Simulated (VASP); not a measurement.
# MgCdS2 (P3m1) in VASP: further runs

MgCdS2 is run at these levels: PBE; tasks: single point.

Program: VASP 6.6.1. These are calculated values, not measurements. Logs are shortened: lines on timing, memory, paths and dates and some standing lists are left out, and cuts for length are marked.

**1. The cell of the first run**

It takes space group P3m1 (No. 156, trigonal). Conventional cell: a = 4.093 Å, b = 4.093 Å, c = 6.626 Å, α = 90.00°, β = 90.00°, γ = 120.00°. Within 3.2 Å of Mg (site symmetry 3m) lie 4 S at 2.45 to 2.47 Å. Within 3.3 Å of Cd (site symmetry 3m) lie 4 S at 2.53 to 2.55 Å. S (site symmetry 3m) has 1 Mg at 2.45 Å and 3 Cd at 2.53 Å within 3.2 Å. Within 3.3 Å of S (site symmetry 3m) lie 3 Mg at 2.47 Å and 1 Cd at 2.55 Å.

**2. Single point, PBE**

File INCAR:

```
SYSTEM = MgCdS2
PREC = Accurate
ENCUT = 600
EDIFF = 1E-6
ISMEAR = 0
SIGMA = 0.2
LREAL = .FALSE.
LASPH = .TRUE.
NELM = 120
ALGO = Normal
ISIF = 2
LWAVE = .FALSE.
LCHARG = .TRUE.
GGA = PE
LELF = .TRUE.
LVHAR = .TRUE.
NBANDS = 21
GGA_COMPAT = .FALSE.
```

File KPOINTS:

```
Automatic mesh
0
G
  6 6 4
  0 0 0
```

File POSCAR:

```
MgCdS2
1.0
    4.0933571920      0.0000000000      0.0000000000
   -2.0466785960      3.5449513151      0.0000000000
    0.0000000000      0.0000000000      6.6261136999
Mg Cd S
1 1 2
Direct
    0.3333333333      0.6666666667     -0.0043161598
    0.6666666667      0.3333333333      0.5018966714
    0.3333333333      0.6666666667      0.3660651243
    0.6666666667      0.3333333333      0.8863543641
```

Potentials or basis: VASP PAW PBE potentials, release 64 (Mg, Cd, S).

On the command line:

```bash
$ cat potpaw_PBE.64/Mg/POTCAR potpaw_PBE.64/Cd/POTCAR potpaw_PBE.64/S/POTCAR > POTCAR
$ mpirun -np 1 vasp_std > vasp.out
```

OUTCAR:

```text
SYSTEM = MgCdS2
   PREC = Accurate
   ENCUT = 600
   EDIFF = 1E-6
   ISMEAR = 0
   LREAL = .FALSE.
   LASPH = .TRUE.
   NELM = 120
   ISIF = 2
   GGA = PE

 ion  position               nearest neighbor table
   1  0.333  0.667  0.996-   3 2.45   4 2.47   4 2.47   4 2.47
   2  0.667  0.333  0.502-   3 2.53   3 2.53   3 2.53   4 2.55
   3  0.333  0.667  0.366-   1 2.45   2 2.53   2 2.53   2 2.53
   4  0.667  0.333  0.886-   1 2.47   1 2.47   1 2.47   2 2.55

  LATTYP: Found a hexagonal cell.
 ALAT       =     4.0933571920
 C/A-ratio  =     1.6187479834

  Lattice vectors:

 A1 = (   4.0933571920,   0.0000000000,   0.0000000000)
 A2 = (  -2.0466785960,   3.5449513151,   0.0000000000)
 A3 = (   0.0000000000,   0.0000000000,   6.6261136999)

Analysis of symmetry for initial positions (statically):
=====================================================================
 Subroutine PRICEL returns:
 Original cell was already a primitive cell.

 Routine SETGRP: Setting up the symmetry group for a
 hexagonal supercell.

 Subroutine GETGRP returns: Found  6 space group operations
 (whereof  6 operations were pure point group operations)
 out of a pool of 24 trial point group operations.

The static configuration has the point symmetry C_3v.

Analysis of symmetry for dynamics (positions and initial velocities):
=====================================================================
 Subroutine PRICEL returns:
 Original cell was already a primitive cell.

 Routine SETGRP: Setting up the symmetry group for a
 hexagonal supercell.

 Subroutine GETGRP returns: Found  6 space group operations
 (whereof  6 operations were pure point group operations)
 out of a pool of 24 trial point group operations.

The dynamic configuration has the point symmetry C_3v.

 Subroutine INISYM returns: Found  6 space group operations
 (whereof  6 operations are pure point group operations),
 and found     1 'primitive' translations

----------------------------------------------------------------------------------------

                                     Primitive cell

  volume of cell :      96.1499

  direct lattice vectors                    reciprocal lattice vectors
     4.093357192  0.000000000  0.000000000     0.244298250  0.141045661  0.000000000
    -2.046678596  3.544951315  0.000000000     0.000000000  0.282091321  0.000000000
     0.000000000  0.000000000  6.626113700     0.000000000  0.000000000  0.150918026

  length of vectors
     4.093357192  4.093357192  6.626113700     0.282091321  0.282091321  0.150918026

  position of ions in fractional coordinates (direct lattice)
     0.333333333  0.666666667  0.995683840
     0.666666667  0.333333333  0.501896671
     0.333333333  0.666666667  0.366065124
     0.666666667  0.333333333  0.886354364

  ion indices of the primitive-cell ions
   primitive index   ion index
                 1           1
                 2           2
                 3           3
                 4           4

----------------------------------------------------------------------------------------

 KPOINTS: Automatic mesh

Automatic generation of k-mesh.
 Grid dimensions read from file:
 generate k-points for:    6    6    4

 Generating k-lattice:

  Cartesian coordinates                     Fractional coordinates (reciprocal lattice)
     0.040716375  0.023507610  0.000000000     0.166666667 -0.000000000  0.000000000
     0.000000000  0.047015220  0.000000000     0.000000000  0.166666667  0.000000000
     0.000000000  0.000000000  0.037729507     0.000000000  0.000000000  0.250000000

  Length of vectors
     0.047015220  0.047015220  0.037729507

  Shift w.r.t. Gamma in fractional coordinates (k-lattice)
     0.000000000  0.000000000  0.000000000

 Subroutine IBZKPT returns following result:
 ===========================================

 Found     24 irreducible k-points:

 Following reciprocal coordinates:
            Coordinates               Weight
  0.000000  0.000000  0.000000      1.000000
  0.166667 -0.000000  0.000000      6.000000
  0.333333 -0.000000  0.000000      6.000000
  0.500000  0.000000  0.000000      3.000000
  0.166667  0.166667  0.000000      6.000000
  0.333333  0.166667  0.000000     12.000000
[... 16 lines left out ...]
  0.333333  0.166667  0.500000     12.000000
  0.333333  0.333333  0.500000      2.000000
   k-points           NKPTS =     24   k-points in BZ     NKDIM =     24   number of bands    NBANDS=     21
   number of dos      NEDOS =    301   number of ions     NIONS =      4
   total plane-waves  NPLWV =  69984
   dimension x,y,z NGX =    36 NGY =   36 NGZ =   54
   dimension x,y,z NGXF=    72 NGYF=   72 NGZF=  108
   ions per type =               1   1   2
   NGX,Y,Z   is equivalent  to a cutoff of  14.62, 14.62, 13.55 a.u.
   NGXF,Y,Z  is equivalent  to a cutoff of  29.24, 29.24, 27.10 a.u.
 SYSTEM =  MgCdS2
   PREC   = accura    normal or accurate (medium, high low for compatibility)
   ISTART =      0    job   : 0-new  1-cont  2-samecut
   ICHARG =      2    charge: 1-file 2-atom 10-const
   ISPIN  =      1    spin polarized calculation?
   LNONCOLLINEAR =      F non collinear calculations
   LSORBIT =      F    spin-orbit coupling
   LASPH  =      T    aspherical Exc in radial PAW
   ENCUT  =  600.0 eV  44.10 Ry    6.64 a.u.   8.18  8.18 13.23*2*pi/ulx,y,z
   NELM   =    120;   NELMIN=  2; NELMDL= -5     # of ELM steps
   EDIFF  = 0.1E-05   stopping-criterion for ELM
   LREAL  =      F    real-space projection
   EDIFFG = 0.1E-04   stopping-criterion for IOM
   NSW    =      0    number of steps for IOM
   IBRION =     -1    ionic relax: 0-MD 1-quasi-New 2-CG
   NFREE  =      0    steps in history (QN), initial steepest desc. (CG)
   ISIF   =      2    stress and relaxation
   ISYM   =      2    0-nonsym 1-usesym 2-fastsym
   POTIM  = 0.5000    time-step for ionic-motion
   TEBEG  =    0.0;   TEEND  =   0.0 temperature during run
   PSTRESS=    0.0 pullay stress
   NELECT =      26.0000    total number of electrons
   NUPDOWN=      -1.0000    fix difference up-down
   EMIN   =  10.00;   EMAX   =-10.00  energy-range for DOS
   EFERMI =   0.00;   METHOD = LEGACY
   ISMEAR =     0;   SIGMA  =   0.20  broadening in eV -4-tet -1-fermi 0-gaus
   EFERMI_NEDOS =   21; number of points for ismear=-14 and -15
   IALGO  =     38    algorithm
   IMIX   =      4    mixing-type and parameters
     AMIX     =   0.40;   BMIX     =  1.00
     AMIX_MAG =   1.60;   BMIX_MAG =  1.00
  volume/ion in A,a.u.               =      24.04       162.21
  Fermi-wavevector in a.u.,A,eV,Ry     =   1.058643  2.000546 15.248400  1.120726
  Thomas-Fermi vector in A             =   2.193960
   LORBIT       =      0    0 simple, 1 ext, 2 COOP (PROOUT), +10 PAW based schemes
   GGA     = PE    functional components
   LHFCALC =     F    Hartree Fock is set to
   AEXX    =    0.0000 exact exchange contribution
   IVDW    =     0    specifies the selected vdW correction
   LEPSILON=     F    determine dielectric tensor
   LRPA    =     F    only Hartree local field effects (RPA)
 non-spin polarized calculation
 Gauss-broadening in eV      SIGMA  =   0.20
  energy-cutoff  :      600.00
  volume of cell :       96.15
 maximum number of plane-waves:      3244
 NGX is ok and might be reduce to    36
   NGX = 17   NGY = 17   NGZ = 27

 number of electron      25.9999998 magnetization

 Free energy of the ion-electron system (eV)
  ---------------------------------------------------
  ext. energy  EPLUGINS =         0.00000000
  ---------------------------------------------------
  free energy    TOTEN  =       -14.60328907 eV

  energy without entropy =      -14.60328907  energy(sigma->0) =      -14.60328907

 E-fermi :   2.1517     XC(G=0):  -8.7293

 val. band max:        1.2969620378   @ k =   0.0000   0.0000   0.0000
 cond. band min:       3.2822743800   @ k =   0.0000   0.0000   0.0000
 fundamental gap:      1.9853123422
 Fermi energy:         2.1516917677

 k-point     1 :       0.0000    0.0000    0.0000
  band No.  band energies     occupation
      1     -10.6852      2.00000
      2     -10.1101      2.00000
      3      -6.0969      2.00000
      4      -6.0969      2.00000
      5      -5.7453      2.00000
      6      -5.7077      2.00000
[... 13 lines left out ...]
     20       9.1200      0.00000
     21       9.6893      0.00000

 k-point     2 :       0.1667   -0.0000    0.0000
  band No.  band energies     occupation
      1     -10.5784      2.00000
      2     -10.0587      2.00000
      3      -6.0504      2.00000
      4      -6.0397      2.00000
      5      -5.7676      2.00000
      6      -5.7042      2.00000
[... 13 lines left out ...]
     20       9.2367      0.00000
     21       9.5677      0.00000

 k-point     3 :       0.3333   -0.0000    0.0000
  band No.  band energies     occupation
      1     -10.3455      2.00000
      2      -9.9625      2.00000
      3      -5.9691      2.00000
      4      -5.9156      2.00000
      5      -5.7573      2.00000
      6      -5.6788      2.00000
[... 13 lines left out ...]
     20       9.8372      0.00000
     21      10.6185      0.00000
[... 457 lines left out ...]
 k-point    23 :       0.3333    0.1667    0.5000
  band No.  band energies     occupation
      1     -10.1864      2.00000
      2      -9.9340      2.00000
      3      -5.9637      2.00000
      4      -5.8650      2.00000
      5      -5.7629      2.00000
      6      -5.6850      2.00000
[... 13 lines left out ...]
     20       9.8436      0.00000
     21      10.3103      0.00000

 k-point    24 :       0.3333    0.3333    0.5000
  band No.  band energies     occupation
      1     -10.1486      2.00000
      2      -9.8834      2.00000
      3      -5.9665      2.00000
      4      -5.7787      2.00000
      5      -5.7757      2.00000
      6      -5.7260      2.00000
[... 13 lines left out ...]
     20       9.8149      0.00000
     21      11.1029      0.00000

------------------------ aborting loop because EDIFF is reached ----------------------------------------

  FORCE on cell =-STRESS in cart. coord.  units (eV):
  Direction    XX          YY          ZZ          XY          YZ          ZX
  --------------------------------------------------------------------------------------
  -------------------------------------------------------------------------------------
  Total        0.7963253      0.7963253      0.7899413      0.0000000      0.0000000      0.0000000
  in kB       13.2694310     13.2694310     13.1630518      0.0000000      0.0000000      0.0000000
  external PRESSURE =      13.2339712 kB  Pullay stress =       0.0000000 kB

 VOLUME and BASIS-vectors are now :
 -----------------------------------------------------------------------------
  energy-cutoff  :      600.00
  volume of cell :       96.15
      direct lattice vectors                 reciprocal lattice vectors
     4.093357192  0.000000000  0.000000000     0.244298250  0.141045661  0.000000000
    -2.046678596  3.544951315  0.000000000     0.000000000  0.282091321  0.000000000
     0.000000000  0.000000000  6.626113700     0.000000000  0.000000000  0.150918026

 POSITION                                       TOTAL-FORCE (eV/Angst)
 -----------------------------------------------------------------------------------
     -0.00000      2.36330      6.59751         0.000000      0.000000     -0.013099
      2.04668      1.18165      3.32562         0.000000      0.000000      0.017199
     -0.00000      2.36330      2.42559        -0.000000      0.000000     -0.063146
      2.04668      1.18165      5.87308        -0.000000     -0.000000      0.059047
 -----------------------------------------------------------------------------------
    total drift:                               -0.000000      0.000000      0.000101

  FREE ENERGIE OF THE ION-ELECTRON SYSTEM (eV)
  ---------------------------------------------------
  free  energy   TOTEN  =       -14.6032890688 eV

  energy  without entropy=      -14.6032890688  energy(sigma->0) =      -14.60328907
```

Wall time 61 s (1 thread of Intel Xeon (Emerald Rapids), shared host); peak memory 0.28 GiB.

Results:

| Property | Result |
| --- | --- |
| Free energy | -14.6033 eV |
| Pressure | 1.3 GPa |
| Largest force | 0.063 eV/Å |
| Band gap on the k mesh | 1.99 eV |

Forces in eV/Å, atoms in the order of the input:
```
Mg   0.000  0.000 -0.013
Cd   0.000  0.000  0.017
S    0.000  0.000 -0.063
S    0.000  0.000  0.059
```

Levels at points of the mesh, in eV from the valence-band top:
```
           k point  band 11  band 12  band 13  band 14  band 15  band 16
(0.00, 0.00, 0.00)    -0.21     0.00     0.00     1.99     3.79     6.87
(0.50, 0.00, 0.00)    -1.69    -1.29    -0.68     4.03     4.51     5.17
(0.00, 0.00, 0.50)    -0.90    -0.11    -0.11     3.31     4.10     6.23
(0.50, 0.00, 0.50)    -1.40    -1.04    -1.00     3.59     4.25     5.24
```

**3. Single point, PBE**

File INCAR:

```
SYSTEM = MgCdS2
ALGO = Normal
EDIFF = 1E-6
ENCUT = 600
GGA = PE
GGA_COMPAT = .False.
ISIF = 2
ISMEAR = 1
LASPH = .True.
LCHARG = .False.
LREAL = .False.
LWAVE = .False.
NBANDS = 21
NELM = 120
PREC = Accurate
SIGMA = 0.2
```

File KPOINTS:

```
k-points
0
Gamma
  6 6 4
  0 0 0
```

POSCAR is that of step 2.

Potentials or basis: VASP PAW PBE potentials, release 64 (Mg, Cd, S).

On the command line:

```bash
$ cat potpaw_PBE.64/Mg/POTCAR potpaw_PBE.64/Cd/POTCAR potpaw_PBE.64/S/POTCAR > POTCAR
$ mpirun -np 1 vasp_std > vasp.out
```

Wall time 48 s (1 thread of Intel Xeon (Emerald Rapids), shared host); peak memory 0.28 GiB.

It converged, with:

* Free energy: -14.6024 eV
* Pressure: 1.3 GPa
* Largest force: 0.062 eV/Å
* Band gap on the k mesh: 1.99 eV

Forces in eV/Å, atoms in the order of the input:
```
Mg   0.000  0.000 -0.014
Cd   0.000  0.000  0.018
S    0.000  0.000 -0.062
S    0.000  0.000  0.059
```

Levels at points of the mesh, in eV from the valence-band top:
```tsv
k point	band 10	band 11	band 12	band 13	band 14	band 15	band 16	band 17
(0.00, 0.00, 0.00)	-1.00	-0.21	0.00	0.00	1.99	3.79	6.87	6.87
(0.50, 0.00, 0.00)	-2.41	-1.69	-1.29	-0.68	4.03	4.51	5.17	7.06
(0.00, 0.00, 0.50)	-0.90	-0.90	-0.11	-0.11	3.31	4.10	6.23	6.93
(0.50, 0.00, 0.50)	-1.41	-1.40	-1.04	-1.00	3.59	4.25	5.24	6.12
```

**4. Single point, PBE**

File INCAR:

```
ALGO = Normal ; EDIFF = 1E-6
ENCUT = 600 ; GGA = PE
GGA_COMPAT = F ; ISIF = 2
ISMEAR = -5 ; LASPH = T
LCHARG = T ; LELF = T
LREAL = F ; LVHAR = T
LWAVE = F ; NBANDS = 21
NELM = 120 ; PREC = Accurate
SIGMA = 0.1
```

File KPOINTS:

```
k-points
0
Gamma
  6 6 4
```

POSCAR is that of step 3.

On the command line:

```bash
$ cat potpaw_PBE.64/Mg/POTCAR potpaw_PBE.64/Cd/POTCAR potpaw_PBE.64/S/POTCAR > POTCAR
$ mpirun -np 1 vasp_std > vasp.out
```

Wall time 36 s (1 thread of Intel Xeon 8481C, shared host); peak memory 0.28 GiB.

It converged, with:

```yaml
Free_energy: -14.6033 eV
Pressure: 1.3 GPa
Largest_force: 0.063 eV/Å
Band_gap_on_the_k_mesh: 1.99 eV
```

Forces on the atoms (eV/Å):
```
Mg   0.000  0.000 -0.013
Cd   0.000  0.000  0.017
S    0.000  0.000 -0.063
S    0.000  0.000  0.059
```

Levels at points of the mesh, in eV from the valence-band top:
| k point | band 10 | band 11 | band 12 | band 13 | band 14 | band 15 | band 16 | band 17 |
| --- | --- | --- | --- | --- | --- | --- | --- | --- |
| (0.00, 0.00, 0.00) | -1.00 | -0.21 | 0.00 | 0.00 | 1.99 | 3.79 | 6.87 | 6.87 |
| (0.50, 0.00, 0.00) | -2.41 | -1.69 | -1.29 | -0.68 | 4.03 | 4.51 | 5.17 | 7.06 |
| (0.00, 0.00, 0.50) | -0.90 | -0.90 | -0.11 | -0.11 | 3.31 | 4.10 | 6.23 | 6.93 |
| (0.50, 0.00, 0.50) | -1.41 | -1.40 | -1.04 | -1.00 | 3.59 | 4.25 | 5.24 | 6.12 |

**5. Single point, PBE**

File INCAR:

```
SYSTEM = MgCdS2
  PREC = Accurate
  ENCUT = 600
  EDIFF = 1E-6
  ISMEAR = 1
  SIGMA = 0.5
  LREAL = .False.
  LASPH = .True.
  NELM = 120
  ALGO = Normal
  ISIF = 2
  LWAVE = .False.
  LCHARG = .True.
  GGA = PE
  LELF = .True.
  LVHAR = .True.
  NBANDS = 21
  GGA_COMPAT = .False.
```

File KPOINTS:

```
regular mesh
0
Gamma
  6 6 4
  0 0 0
```

POSCAR is that of step 4.

On the command line:

```bash
$ cat potpaw_PBE.64/Mg/POTCAR potpaw_PBE.64/Cd/POTCAR potpaw_PBE.64/S/POTCAR > POTCAR
$ mpirun -np 1 vasp_std > vasp.out
```

Run time: 74 s. Hardware: 1 thread of Intel Xeon 8481C, shared host; peak memory 0.28 GiB.

Results (log left out):

* Free energy: -14.5912 eV
* Pressure: 1.2 GPa
* Largest force: 0.058 eV/Å
* Band gap on the k mesh: 2.01 eV

Forces in eV/Å, atoms in the order of the input:
```
Mg   0.000  0.000 -0.043
Cd   0.000  0.000  0.049
S    0.000  0.000 -0.058
S    0.000  0.000  0.052
```

Stress tensor (GPa, compression positive):
```
1.17 0.00 0.00
0.00 1.17 0.00
0.00 0.00 1.38
```

Levels at points of the mesh, in eV from the valence-band top:
```csv
k point,band 11,band 12,band 13,band 14,band 15,band 16
"(0.00, 0.00, 0.00)",-0.18,0.00,0.00,2.01,3.83,6.90
"(0.50, 0.00, 0.00)",-1.65,-1.26,-0.66,4.05,4.55,5.20
"(0.00, 0.00, 0.50)",-0.84,-0.11,-0.11,3.32,4.15,6.26
"(0.50, 0.00, 0.50)",-1.34,-1.04,-0.96,3.62,4.27,5.29
```

**6. Summary**

```tsv
smearing	gap on the mesh (eV)	pressure (GPa)	largest force (eV/Å)
gaussian 0.2 eV	1.99	1.3	0.06
methfessel-paxton 0.2 eV	1.99	1.3	0.06
tetrahedron	1.99	1.3	0.06
methfessel-paxton 0.5 eV	2.01	1.2	0.06
```

Alike in all rows: task single point; level PBE; potentials or basis VASP PAW PBE potentials, release 64 (Mg, Cd, S); no spin polarisation; cell as given; k mesh 6 × 6 × 4; cutoff (eV) 600.

Absolute energies hang on the potentials; compare differences alone.
